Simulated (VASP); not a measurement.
Computed with vdW-DF2, VASP's PBE PAW potentials (set 64) (plane waves; VASP 6.6.1).

VASP ran on this input.

**KPOINTS**
```
k-points along high-symmetry lines
15
Line-mode
Reciprocal
  0.000000   0.000000   0.000000 ! GAMMA
  0.500000  -0.500000   0.500000 ! H

  0.500000  -0.500000   0.500000 ! H
  0.000000  -0.000000   0.500000 ! N

  0.000000  -0.000000   0.500000 ! N
  0.000000   0.000000   0.000000 ! GAMMA

  0.000000   0.000000   0.000000 ! GAMMA
  0.250000   0.250000   0.250000 ! P

  0.250000   0.250000   0.250000 ! P
  0.500000  -0.500000   0.500000 ! H

  0.250000   0.250000   0.250000 ! P
  0.000000  -0.000000   0.500000 ! N
```

### INCAR
```
! general
SYSTEM   = Li
PREC     = Accurate
ENCUT    = 520
LREAL    = .FALSE.
LASPH    = .TRUE.
ICHARG   = 11

! electronic loop
EDIFF    = 1E-7
NELM     = 100
ALGO     = Normal

! smearing
ISMEAR   = 0
SIGMA    = 0.05

! functional
GGA      = ML
LUSE_VDW = .TRUE.
AGGAC    = 0.0
ZAB_VDW  = -1.8867

! output
LWAVE    = .FALSE.
LCHARG   = .FALSE.
LORBIT   = 11
```

### POSCAR
```
Li
3.3879940
 -0.5000000022   0.5000000022   0.5000000022
  0.5000000022  -0.5000000022   0.5000000022
  0.5000000022   0.5000000022  -0.5000000022
Li
1
Cart
  0.0000000000   0.0000000000   0.0000000000
```

POTCAR, in this order: Li_sv (PBE.64 set). Program: vasp_std. Read from the step before: CHGCAR.

The run wrote:

File OUTCAR:
```
 ion  position               nearest neighbor table
   1  0.000  0.000  0.000-
  LATTYP: Found a body centered cubic cell.
 ALAT       =     3.3879940152
 Subroutine PRICEL returns:
 Original cell was already a primitive cell.
 Subroutine GETGRP returns: Found 48 space group operations
The static configuration has the point symmetry O_h .
The dynamic configuration has the point symmetry O_h .
 Subroutine INISYM returns: Found 48 space group operations
   k-points           NKPTS =     90   k-points in BZ     NKDIM =     90   number of bands    NBANDS=      5
   number of dos      NEDOS =    301   number of ions     NIONS =      1
   total plane-waves  NPLWV =  13824
   dimension x,y,z NGX =    24 NGY =   24 NGZ =   24
   dimension x,y,z NGXF=    48 NGYF=   48 NGZF=   48
   ions per type =               1
   PREC   = accura    normal or accurate (medium, high low for compatibility)
   ISTART =      0    job   : 0-new  1-cont  2-samecut
   ICHARG =     11    charge: 1-file 2-atom 10-const
   ISPIN  =      1    spin polarized calculation?
   LNONCOLLINEAR =      F non collinear calculations
   LSORBIT =      F    spin-orbit coupling
   INIWAV =      1    electr: 0-lowe 1-rand  2-diag
   ENCUT  =  520.0 eV  38.22 Ry    6.18 a.u.   5.46  5.46  5.46*2*pi/ulx,y,z
   NELM   =    100;   NELMIN=  2; NELMDL= -5     # of ELM steps
...
```

OSZICAR:
```
       N       E                     dE             d eps       ncg     rms          rms(c)
DAV:   1     0.838032262944E+00    0.83803E+00   -0.72895E+02   925   0.418E+02
DAV:   2    -0.117288027035E+01   -0.20109E+01   -0.19567E+01  1240   0.577E+01
DAV:   3    -0.130693528883E+01   -0.13406E+00   -0.13312E+00  1220   0.964E+00
DAV:   4    -0.130940159340E+01   -0.24663E-02   -0.24663E-02  1080   0.130E+00
DAV:   5    -0.130942370030E+01   -0.22107E-04   -0.22107E-04  1165   0.130E-01
DAV:   6    -0.130942399041E+01   -0.29011E-06   -0.29010E-06  1115   0.131E-02
DAV:   7    -0.130942399597E+01   -0.55584E-08   -0.56655E-08  1070   0.131E-03
   1 F= -.13094240E+01 E0= -.13093341E+01  d E =-.179752E-03
```

OUTCAR:
```
 val. band max:        1.1849399909   @ k =   0.1071  -0.1071   0.5000

 cond. band min:       1.3029473450   @ k =   0.0893   0.0893   0.4107



 k-point     1 :       0.0000    0.0000    0.0000
  band No.  band energies     occupation
      1     -47.0886      2.00000
      2      -2.9202      2.00000
      3      15.1465      0.00000
      4      15.1466      0.00000
      5      15.1466      0.00000

 k-point     2 :       0.0357   -0.0357    0.0357
  band No.  band energies     occupation
      1     -47.0881      2.00000
      2      -2.8717      2.00000
      3      14.9064      0.00000
      4      14.9065      0.00000
      5      15.0421      0.00000

 k-point     3 :       0.0714   -0.0714    0.0714
  band No.  band energies     occupation
      1     -47.0866      2.00000
      2      -2.7254      2.00000
      3      14.2358      0.00000
      4      14.2359      0.00000
      5      14.7789      0.00000

 k-point     4 :       0.1071   -0.1071    0.1071
  band No.  band energies     occupation
      1     -47.0841      2.00000
      2      -2.4804      2.00000
      3      13.2882      0.00000
      4      13.2882      0.00000
      5      14.4493      0.00000

 k-point     5 :       0.1429   -0.1429    0.1429
  band No.  band energies     occupation
      1     -47.0810      2.00000
      2      -2.1357      2.00000
      3      12.2328      0.00000
      4      12.2328      0.00000
      5      14.1282      0.00000

 k-point     6 :       0.1786   -0.1786    0.1786
  band No.  band energies     occupation
      1     -47.0773      2.00000
      2      -1.6896      2.00000
      3      11.1794      0.00000
      4      11.1794      0.00000
      5      13.8582      0.00000

 k-point     7 :       0.2143   -0.2143    0.2143
  band No.  band energies     occupation
      1     -47.0734      2.00000
      2      -1.1393      2.00000
      3      10.1864      0.00000
      4      10.1864      0.00000
...
```

The density is held fixed in this step, so its total energy and stress have no physical meaning.

The crystal is Li in the bcc structure, a metal. The "val. band max" and "cond. band min" in the log are only the nearest levels below and above this run's Fermi energy at the sampled points of the path, so the space between them is not a band gap. That Fermi energy comes from filling the points of the path alone; the crystal's true one has to be taken from a run on a regular k-mesh. It was relaxed first, which changed the volume by -9 %.
